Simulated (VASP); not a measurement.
CaO (rock salt) is relaxed at rising pressure, each step from the one before. Symmetry mostly holds the structure type, and other phases were not tried. The k-mesh is the same at every pressure shown.

Here is the system:

```yaml
crystal:
  lattice:
    - [0.00000, 2.38803, 2.38803]
    - [2.38803, 0.00000, 2.38803]
    - [2.38803, 2.38803, 0.00000]
  atoms:
    - { symbol: Ca, position: [0.00000, 0.00000, 0.00000] }
    - { symbol: O, position: [0.50000, 0.50000, 0.50000] }
```

Calculation: PBEsol GGA, VASP's PBE PAW potentials (set 64) (plane waves; VASP 6.6.1). Settings: 620 eV cut-off, 10×10×10 Γ-centred mesh, Gaussian smearing of 0.050 eV, potentials Ca_sv O.

```
P (GPa)  V (Å³/atom)  H − H(0) (eV/atom)  space group  gap on the mesh (eV)    k-mesh
-------  -----------  ------------------  -----------  --------------------  --------
0              13.62               0.000        Fm-3m                  3.53  10×10×10
5              13.08               0.417        Fm-3m                  3.50  10×10×10
10             12.64               0.819        Fm-3m                  3.47  10×10×10
20             11.96               1.587        Fm-3m                  3.41  10×10×10
30             11.42               2.316        Fm-3m                  3.34  10×10×10
45             10.78               3.355        Fm-3m                  3.24  10×10×10
```

Pressures at which the relaxation failed are left out.
